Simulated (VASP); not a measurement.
Method: PBEsol GGA, VASP's PBE PAW potentials (set 64) (plane waves; VASP 6.6.1).

VASP input:

**KPOINTS**
```
Automatic mesh
0
Gamma
2 1 2
0 0 0
```

File POSCAR:
```
TiO2
1
    5.2402590000     0.0000000000     0.0000000000
    0.0000000000     9.3569370000     0.0000000000
    0.0000000000     0.0000000000     5.5557460000
Ti O
8 16
Direct
  0.1379100000   0.3710300000   0.4025800000
  0.8620900000   0.6289700000   0.5974200000
  0.3620900000   0.6289700000   0.9025800000
  0.6379100000   0.3710300000   0.0974200000
  0.6379100000   0.1289700000   0.5974200000
  0.3620900000   0.8710300000   0.4025800000
  0.8620900000   0.8710300000   0.0974200000
  0.1379100000   0.1289700000   0.9025800000
  0.4647100000   0.2697100000   0.3899900000
  0.5352900000   0.7302900000   0.6100100000
  0.0352900000   0.7302900000   0.8899900000
  0.9647100000   0.2697100000   0.1100100000
  0.9647100000   0.2302900000   0.6100100000
  0.0352900000   0.7697100000   0.3899900000
  0.5352900000   0.7697100000   0.1100100000
  0.4647100000   0.2302900000   0.8899900000
  0.8166300000   0.0104800000   0.8511900000
  0.1833700000   0.9895200000   0.1488100000
  0.6833700000   0.9895200000   0.3511900000
  0.3166300000   0.0104800000   0.6488100000
  0.3166300000   0.4895200000   0.1488100000
  0.6833700000   0.5104800000   0.8511900000
  0.1833700000   0.5104800000   0.6488100000
  0.8166300000   0.4895200000   0.3511900000
```

INCAR:
```
LMAXMIX = 4
SYSTEM = TiO2
ENCUT = 400
LCHARG = .False.
LWAVE = .False.
NELM = 100   ! most electronic steps
ISMEAR = 0   ! Gaussian
SIGMA = 0.01   ! width (eV)
GGA = PS
ALGO = Normal   ! blocked Davidson
LREAL = Auto
EDIFF = 1E-6
LASPH = .True.   ! aspherical one-centre terms
ISIF = 2
PREC = Accurate
```

POTCAR, in this order: Ti_sv O (PBE.64 set). Program: vasp_std.

Output

OSZICAR:
```
       N       E                     dE             d eps       ncg     rms          rms(c)
DAV:   1     0.284199172608E+04    0.28420E+04   -0.81105E+04   920   0.166E+03
DAV:   2     0.358041023203E+03   -0.24840E+04   -0.23660E+04   920   0.557E+02
DAV:   3    -0.237026320678E+03   -0.59507E+03   -0.57824E+03  1096   0.241E+02
DAV:   4    -0.287020654640E+03   -0.49994E+02   -0.49818E+02  1280   0.778E+01
DAV:   5    -0.290744264322E+03   -0.37236E+01   -0.37220E+01  1472   0.167E+01    0.608E+01
DAV:   6    -0.227252444855E+03    0.63492E+02   -0.43685E+02  1292   0.974E+01    0.256E+01
DAV:   7    -0.225319173229E+03    0.19333E+01   -0.78063E+01  1282   0.334E+01    0.149E+01
DAV:   8    -0.225232178777E+03    0.86994E-01   -0.22419E+01  1273   0.217E+01    0.990E+00
DAV:   9    -0.224154379954E+03    0.10778E+01   -0.11172E+01  1290   0.145E+01    0.282E+00
DAV:  10    -0.224116659375E+03    0.37721E-01   -0.82548E-01  1362   0.343E+00    0.557E-01
DAV:  11    -0.224114434416E+03    0.22250E-02   -0.42680E-02  1136   0.755E-01    0.208E-01
DAV:  12    -0.224115059208E+03   -0.62479E-03   -0.37614E-03  1324   0.218E-01    0.164E-01
DAV:  13    -0.224114715338E+03    0.34387E-03   -0.23929E-03  1440   0.159E-01    0.629E-02
DAV:  14    -0.224114663585E+03    0.51753E-04   -0.32623E-04  1213   0.663E-02    0.267E-02
DAV:  15    -0.224114658515E+03    0.50703E-05   -0.14071E-04  1344   0.489E-02    0.190E-02
DAV:  16    -0.224114656686E+03    0.18286E-05   -0.30563E-05  1248   0.266E-02    0.531E-03
DAV:  17    -0.224114657427E+03   -0.74111E-06   -0.55626E-06   928   0.828E-03
   1 F= -.22411466E+03 E0= -.22411466E+03  d E =-.316341E-25
```

### OUTCAR
```
------------------------ aborting loop because EDIFF is reached ----------------------------------------
  FORCE on cell =-STRESS in cart. coord.  units (eV):
  Direction    XX          YY          ZZ          XY          YZ          ZX
  --------------------------------------------------------------------------------------
  Total      -33.6659944    -32.5576400    -31.6982140      0.0000000      0.0000000      0.0000000
  in kB     -198.0036466   -191.4849561   -186.4303160      0.0000000      0.0000000      0.0000000
  external PRESSURE =    -191.9729729 kB  Pullay stress =       0.0000000 kB
  volume of cell :      272.41
      direct lattice vectors                 reciprocal lattice vectors
     5.240259000  0.000000000  0.000000000     0.190830262  0.000000000  0.000000000
     0.000000000  9.356937000  0.000000000     0.000000000  0.106872580  0.000000000
     0.000000000  0.000000000  5.555746000     0.000000000  0.000000000  0.179993830
 POSITION                                       TOTAL-FORCE (eV/Angst)
 -----------------------------------------------------------------------------------
      0.72268      3.47170      2.23663        -0.010603      0.163988      0.206169
      4.51757      5.88523      3.31911         0.010603     -0.163988     -0.206169
      1.89745      5.88523      5.01451         0.010603     -0.163988      0.206169
      3.34281      3.47170      0.54124        -0.010603      0.163988     -0.206169
      3.34281      1.20676      3.31911        -0.010603     -0.163988     -0.206169
      1.89745      8.15017      2.23663         0.010603      0.163988      0.206169
      4.51757      8.15017      0.54124         0.010603      0.163988     -0.206169
      0.72268      1.20676      5.01451        -0.010603     -0.163988      0.206169
      2.43520      2.52366      2.16669        -0.110109      0.121504      0.078813
      2.80506      6.83328      3.38906         0.110109     -0.121504     -0.078813
      0.18493      6.83328      4.94456         0.110109     -0.121504      0.078813
      5.05533      2.52366      0.61119        -0.110109      0.121504     -0.078813
      5.05533      2.15481      3.38906        -0.110109     -0.121504     -0.078813
      0.18493      7.20213      2.16669         0.110109      0.121504      0.078813
      2.80506      7.20213      0.61119         0.110109      0.121504     -0.078813
      2.43520      2.15481      4.94456        -0.110109     -0.121504      0.078813
      4.27935      0.09806      4.72900         0.287891      0.048422      0.296348
      0.96091      9.25888      0.82675        -0.287891     -0.048422     -0.296348
      3.58104      9.25888      1.95112        -0.287891     -0.048422      0.296348
      1.65922      0.09806      3.60462         0.287891      0.048422     -0.296348
      1.65922      4.58041      0.82675         0.287891     -0.048422     -0.296348
      3.58104      4.77653      4.72900        -0.287891      0.048422      0.296348
      0.96091      4.77653      3.60462        -0.287891      0.048422     -0.296348
      4.27935      4.58041      1.95112         0.287891     -0.048422      0.296348
 -----------------------------------------------------------------------------------
    total drift:                               -0.000000     -0.000000      0.000000
  FREE ENERGIE OF THE ION-ELECTRON SYSTEM (eV)
  ---------------------------------------------------
  free  energy   TOTEN  =      -224.1146574273 eV

  energy  without entropy=     -224.1146574273  energy(sigma->0) =     -224.11465743
```
(Selected blocks of OUTCAR.)

At this cut-off the stress carries a Pulay error, which pulls relaxed volumes low.

The structure comes from a computed database's TiO2 entry, brookite (Pbca). The cell was scaled and not relaxed at this level, so the large negative pressure is not that of brookite at equilibrium. The k-mesh is coarse (spacing up to 0.67 per Å, 2π included), so the numbers may not be converged in it. The run is one of a series of settings (KPOINTS 2×1×2 Γ-centred mesh against the base run), some of them coarse on purpose.
